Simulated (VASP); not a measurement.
# CaBeBC (P3m1) in VASP: notebook

The runs below take CaBeBC through relaxation of the atoms, with PBE.

Program: VASP 6.6.1. These are calculated values, not measurements. Logs are shortened: lines on timing, memory, paths and dates and some standing lists are left out, and cuts for length are marked.

### Step 1. The undisturbed crystal

The structure is trigonal, space group P3m1 (No. 156). Conventional cell: a = 3.309 Å, b = 3.309 Å, c = 5.130 Å, α = 90.00°, β = 90.00°, γ = 120.00°. Ca (site symmetry 3m) has 3 C at 2.59 Å and 3 B at 2.73 Å as nearest neighbours. Around Be (site symmetry 3m) lie 3 C at 1.99 Å and 3 B at 2.10 Å. B (site symmetry 3m) has 1 C at 1.43 Å as nearest neighbours. C (site symmetry 3m) has 1 B at 1.43 Å as nearest neighbours.

The cell was built by a generator and needn't be a form met in nature.

### Step 2. Relaxation of the atoms, PBE, 11.21 Å³/atom (strain = -0.04)

File INCAR:

```
PREC = Accurate
ENCUT = 520
EDIFF = 1E-7
ISMEAR = -1
SIGMA = 0.05
LREAL = F
LASPH = T
NELM = 80
ALGO = Normal
ISIF = 2
LWAVE = F
LCHARG = F
GGA = PE
IBRION = 2
NSW = 40
EDIFFG = -0.005
```

File KPOINTS:

```
Automatic mesh
0
Gamma
  7 7 4
```

File POSCAR:

```
CaBeBC
1.0
    3.1763808000      0.0000000000      0.0000000000
   -1.5881856000      2.7508224000      0.0000000000
    0.0000000000      0.0000000000      5.1304400000
Ca Be B C
1 1 1 1
Direct
    0.3333300000      0.6666700000      0.5285500000
    0.0000000000      0.0000000000      0.9787300000
    0.6666700000      0.3333300000      0.1480200000
    0.6666700000      0.3333300000      0.8683300000
```

Potentials or basis: VASP PAW PBE potentials, release 64 (Ca_sv, Be, B, C).

Run with:

```sh
$ cat potpaw_PBE.64/Ca_sv/POTCAR potpaw_PBE.64/Be/POTCAR potpaw_PBE.64/B/POTCAR potpaw_PBE.64/C/POTCAR > POTCAR
$ mpirun -np 1 vasp_std > vasp.out
```

OUTCAR:

```text
PREC = Accurate
   ENCUT = 520
   EDIFF = 1E-7
   ISMEAR = -1
   LREAL = F
   LASPH = T
   NELM = 80
   ISIF = 2
   GGA = PE
   IBRION = 2
   NSW = 40
   EDIFFG = -0.005

 ion  position               nearest neighbor table
   1  0.333  0.667  0.529-   4 2.53   4 2.53   4 2.53
   2  0.000  0.000  0.979-   4 1.92   4 1.92   4 1.92   3 2.03   3 2.03   3 2.03
   3  0.667  0.333  0.148-   4 1.43   2 2.03   2 2.03   2 2.03
   4  0.667  0.333  0.868-   3 1.43   2 1.92   2 1.92   2 1.92   1 2.53   1 2.53   1 2.53

  LATTYP: Found a hexagonal cell.
 ALAT       =     3.1763808000
 C/A-ratio  =     1.6151841744

  Lattice vectors:

 A1 = (   3.1763808000,   0.0000000000,   0.0000000000)
 A2 = (  -1.5881856000,   2.7508224000,   0.0000000000)
 A3 = (   0.0000000000,   0.0000000000,   5.1304400000)

Analysis of symmetry for initial positions (statically):
=====================================================================
 Subroutine PRICEL returns:
 Original cell was already a primitive cell.

 Routine SETGRP: Setting up the symmetry group for a
 hexagonal supercell.

 Subroutine GETGRP returns: Found  2 space group operations
 (whereof  2 operations were pure point group operations)
 out of a pool of 24 trial point group operations.

The static configuration has the point symmetry C_1h.

Analysis of symmetry for dynamics (positions and initial velocities):
=====================================================================
 Subroutine PRICEL returns:
 Original cell was already a primitive cell.

 Routine SETGRP: Setting up the symmetry group for a
 hexagonal supercell.

 Subroutine GETGRP returns: Found  2 space group operations
 (whereof  2 operations were pure point group operations)
 out of a pool of 24 trial point group operations.

The dynamic configuration has the point symmetry C_1h.

 Subroutine INISYM returns: Found  2 space group operations
 (whereof  2 operations are pure point group operations),
 and found     1 'primitive' translations

----------------------------------------------------------------------------------------

                                     Primitive cell

  volume of cell :      44.8280

  direct lattice vectors                    reciprocal lattice vectors
     3.176380800  0.000000000  0.000000000     0.314823714  0.181763275  0.000000000
    -1.588185600  2.750822400  0.000000000     0.000000000  0.363527649  0.000000000
     0.000000000  0.000000000  5.130440000     0.000000000  0.000000000  0.194915056

  length of vectors
     3.176380800  3.176374880  5.130440000     0.363526971  0.363527649  0.194915056

  position of ions in fractional coordinates (direct lattice)
     0.333330000  0.666670000  0.528550000
     0.000000000  0.000000000  0.978730000
     0.666670000  0.333330000  0.148020000
     0.666670000  0.333330000  0.868330000

  ion indices of the primitive-cell ions
   primitive index   ion index
                 1           1
                 2           2
                 3           3
                 4           4

----------------------------------------------------------------------------------------

 KPOINTS: Automatic mesh

Automatic generation of k-mesh.
 Grid dimensions read from file:
 generate k-points for:    7    7    4

 Generating k-lattice:

  Cartesian coordinates                     Fractional coordinates (reciprocal lattice)
     0.044974816  0.025966182  0.000000000     0.142857143  0.000000000  0.000000000
     0.000000000  0.051932521  0.000000000     0.000000000  0.142857143  0.000000000
     0.000000000  0.000000000  0.048728764     0.000000000  0.000000000  0.250000000

  Length of vectors
     0.051932424  0.051932521  0.048728764

  Shift w.r.t. Gamma in fractional coordinates (k-lattice)
     0.000000000  0.000000000  0.000000000

 Subroutine IBZKPT returns following result:
 ===========================================

 Found     60 irreducible k-points:

 Following reciprocal coordinates:
            Coordinates               Weight
  0.000000  0.000000  0.000000      1.000000
  0.142857  0.000000  0.000000      4.000000
 -0.142857  0.142857  0.000000      2.000000
  0.285714 -0.000000  0.000000      4.000000
 -0.285714  0.285714  0.000000      2.000000
  0.428571 -0.000000  0.000000      4.000000
[... 16 lines left out ...]
  0.000000  0.285714  0.250000      4.000000
 -0.285714  0.285714  0.250000      2.000000
 [... further k-points ...]
   k-points           NKPTS =     60   k-points in BZ     NKDIM =     60   number of bands    NBANDS=     13
   number of dos      NEDOS =    301   number of ions     NIONS =      4
   total plane-waves  NPLWV =  23040
   dimension x,y,z NGX =    24 NGY =   24 NGZ =   40
   dimension x,y,z NGXF=    48 NGYF=   48 NGZF=   80
   ions per type =               1   1   1   1
   NGX,Y,Z   is equivalent  to a cutoff of  12.56, 12.56, 12.96 a.u.
   NGXF,Y,Z  is equivalent  to a cutoff of  25.12, 25.12, 25.92 a.u.
 SYSTEM =  unknown system
   PREC   = accura    normal or accurate (medium, high low for compatibility)
   ISTART =      0    job   : 0-new  1-cont  2-samecut
   ICHARG =      2    charge: 1-file 2-atom 10-const
   ISPIN  =      1    spin polarized calculation?
   LNONCOLLINEAR =      F non collinear calculations
   LSORBIT =      F    spin-orbit coupling
   LASPH  =      T    aspherical Exc in radial PAW
   ENCUT  =  520.0 eV  38.22 Ry    6.18 a.u.   5.91  5.91  9.54*2*pi/ulx,y,z
   NELM   =     80;   NELMIN=  2; NELMDL= -5     # of ELM steps
   EDIFF  = 0.1E-06   stopping-criterion for ELM
   LREAL  =      F    real-space projection
   EDIFFG = -.5E-02   stopping-criterion for IOM
   NSW    =     40    number of steps for IOM
   IBRION =      2    ionic relax: 0-MD 1-quasi-New 2-CG
   NFREE  =      1    steps in history (QN), initial steepest desc. (CG)
   ISIF   =      2    stress and relaxation
   ISYM   =      2    0-nonsym 1-usesym 2-fastsym
   POTIM  = 0.5000    time-step for ionic-motion
   TEBEG  =    0.0;   TEEND  =   0.0 temperature during run
   PSTRESS=    0.0 pullay stress
   NELECT =      19.0000    total number of electrons
   NUPDOWN=      -1.0000    fix difference up-down
   EMIN   =  10.00;   EMAX   =-10.00  energy-range for DOS
   EFERMI =   0.00;   METHOD = LEGACY
   ISMEAR =    -1;   SIGMA  =   0.05  broadening in eV -4-tet -1-fermi 0-gaus
   EFERMI_NEDOS =   21; number of points for ismear=-14 and -15
   IALGO  =     38    algorithm
   IMIX   =      4    mixing-type and parameters
     AMIX     =   0.40;   BMIX     =  1.00
     AMIX_MAG =   1.60;   BMIX_MAG =  1.00
  volume/ion in A,a.u.               =      11.21        75.63
  Fermi-wavevector in a.u.,A,eV,Ry     =   1.229729  2.323851 20.575189  1.512234
  Thomas-Fermi vector in A             =   2.364605
   LORBIT       =      0    0 simple, 1 ext, 2 COOP (PROOUT), +10 PAW based schemes
   GGA     = PE    functional components
   LHFCALC =     F    Hartree Fock is set to
   AEXX    =    0.0000 exact exchange contribution
   IVDW    =     0    specifies the selected vdW correction
   LEPSILON=     F    determine dielectric tensor
   LRPA    =     F    only Hartree local field effects (RPA)
 conjugate gradient relaxation of ions
 non-spin polarized calculation
  energy-cutoff  :      520.00
  volume of cell :       44.83
 maximum number of plane-waves:      1219
   NGX = 11   NGY = 11   NGZ = 19

--------------------------------------- Ionic step        1  -------------------------------------------

 number of electron      19.0000001 magnetization

 Free energy of the ion-electron system (eV)
  ---------------------------------------------------
  ext. energy  EPLUGINS =         0.00000000
  ---------------------------------------------------
  free energy    TOTEN  =       -21.42400370 eV

  energy without entropy =      -21.42021265  energy(sigma->0) =      -21.42210817

------------------------ aborting loop because EDIFF is reached ----------------------------------------

  FORCE on cell =-STRESS in cart. coord.  units (eV):
  Direction    XX          YY          ZZ          XY          YZ          ZX
  --------------------------------------------------------------------------------------
  -------------------------------------------------------------------------------------
  Total        3.2438458      3.2438478      0.7895699      0.0000156      0.0000302     -0.0000524
  in kB      115.9367336    115.9368032     28.2196364      0.0005592      0.0010800     -0.0018713
  external PRESSURE =      86.6977244 kB  Pullay stress =       0.0000000 kB
[... 95 lines left out ...]
  FREE ENERGIE OF THE ION-ELECTRON SYSTEM (eV)
  ---------------------------------------------------
  free  energy   TOTEN  =       -21.4250792727 eV

  energy  without entropy=      -21.4212606437  energy(sigma->0) =      -21.42316996

[... ionic steps 4 to 8 ...]

--------------------------------------- Ionic step        9  -------------------------------------------

 number of electron      19.0000000 magnetization

------------------------ aborting loop because EDIFF is reached ----------------------------------------

  FORCE on cell =-STRESS in cart. coord.  units (eV):
  Direction    XX          YY          ZZ          XY          YZ          ZX
  --------------------------------------------------------------------------------------
  -------------------------------------------------------------------------------------
  Total        3.1893982      3.1893707      0.9997489     -0.0000101      0.0000026     -0.0000046
  in kB      113.9907481    113.9897650     35.7315431     -0.0003607      0.0000940     -0.0001633
  external PRESSURE =      87.9040188 kB  Pullay stress =       0.0000000 kB
[... 61 lines left out ...]
  energy  without entropy=      -21.4224957843  energy(sigma->0) =      -21.42441011

--------------------------------------- Ionic step       11  -------------------------------------------

 number of electron      19.0000000 magnetization

 Free energy of the ion-electron system (eV)
  ---------------------------------------------------
  ext. energy  EPLUGINS =         0.00000000
  ---------------------------------------------------
  free energy    TOTEN  =       -21.42632478 eV

  energy without entropy =      -21.42249507  energy(sigma->0) =      -21.42440992

 E-fermi :   4.9318     XC(G=0): -10.6608

 val. band max:        4.7522092261   @ k =   0.4286  -0.0000   0.0000
 cond. band min:       5.0065689026   @ k =  -0.1429   0.4286   0.2500
 fundamental gap:      0.2543596765
 Fermi energy:         4.9318434001

 k-point     1 :       0.0000    0.0000    0.0000
  band No.  band energies     occupation
      1     -34.8965      2.00000
      2     -16.0057      2.00000
      3     -15.6158      2.00000
      4     -15.6158      2.00000
      5      -8.3449      2.00000
      6      -0.7671      2.00000
      7       0.9213      2.00000
      8       3.7156      2.00000
      9       3.7156      2.00000
     10       7.2621      0.00000
     11       9.4912      0.00000
     12       9.4913      0.00000
     13       9.9287      0.00000
[... 353 lines left out ...]
 k-point    24 :      -0.2857    0.2857    0.2500
  band No.  band energies     occupation
      1     -34.8165      2.00000
      2     -16.1496      2.00000
      3     -15.8881      2.00000
      4     -15.7289      2.00000
      5      -7.5064      2.00000
      6      -0.6118      2.00000
      7       0.4885      2.00000
      8       2.6778      2.00000
      9       3.0612      2.00000
     10       5.5540      0.00001
     11       7.5205      0.00000
     12       8.8445      0.00000
     13      10.0180      0.00000

 [... further k-points ...]
[... 5 lines left out ...]
  --------------------------------------------------------------------------------------
  -------------------------------------------------------------------------------------
  Total        3.1910712      3.1910378      0.9914888     -0.0000152      0.0000031     -0.0000054
  in kB      114.0505424    114.0493485     35.4363228     -0.0005430      0.0001121     -0.0001944
  external PRESSURE =      87.8454046 kB  Pullay stress =       0.0000000 kB
[... 19 lines left out ...]
  FREE ENERGIE OF THE ION-ELECTRON SYSTEM (eV)
  ---------------------------------------------------
  free  energy   TOTEN  =       -21.4263247821 eV

  energy  without entropy=      -21.4224950668  energy(sigma->0) =      -21.42440992

 reached required accuracy - stopping structural energy minimisation
```

It took 67 s on 1 thread of Intel Xeon Platinum 8559C (Emerald Rapids), shared host; peak memory 0.19 GiB.

Results:

```
Free energy                  : -21.4263 eV
Energy gained by relaxing    : 0.6 meV/atom
Ionic steps                  : 11
Pressure after relaxing      : 8.8 GPa
Largest force after relaxing : 0.004 eV/Å
Band gap on the k mesh       : none (metal or under the smearing width)
```

### Step 3. Relaxation of the atoms, PBE, 11.68 Å³/atom (strain = -0.02)

INCAR is that of step 2.

KPOINTS is that of step 2.

Changes to POSCAR since step 2:

```diff
@@ -2,4 +2,4 @@
 1.0
-    3.1763808000      0.0000000000      0.0000000000
-   -1.5881856000      2.7508224000      0.0000000000
+    3.2425554000      0.0000000000      0.0000000000
+   -1.6212728000      2.8081312000      0.0000000000
     0.0000000000      0.0000000000      5.1304400000
```

Potentials or basis: VASP PAW PBE potentials, release 64 (Ca_sv, Be, B, C).

Run with:

```sh
$ cat potpaw_PBE.64/Ca_sv/POTCAR potpaw_PBE.64/Be/POTCAR potpaw_PBE.64/B/POTCAR potpaw_PBE.64/C/POTCAR > POTCAR
$ mpirun -np 1 vasp_std > vasp.out
```

Wall time 52 s (1 thread of Intel Xeon Platinum 8559C (Emerald Rapids), shared host); peak memory 0.19 GiB.

The run converged. Its results:

* Free energy: -21.5248 eV
* Energy gained by relaxing: 0.2 meV/atom
* Ionic steps: 8
* Pressure after relaxing: 4.2 GPa
* Band gap on the k mesh: none (metal or under the smearing width)
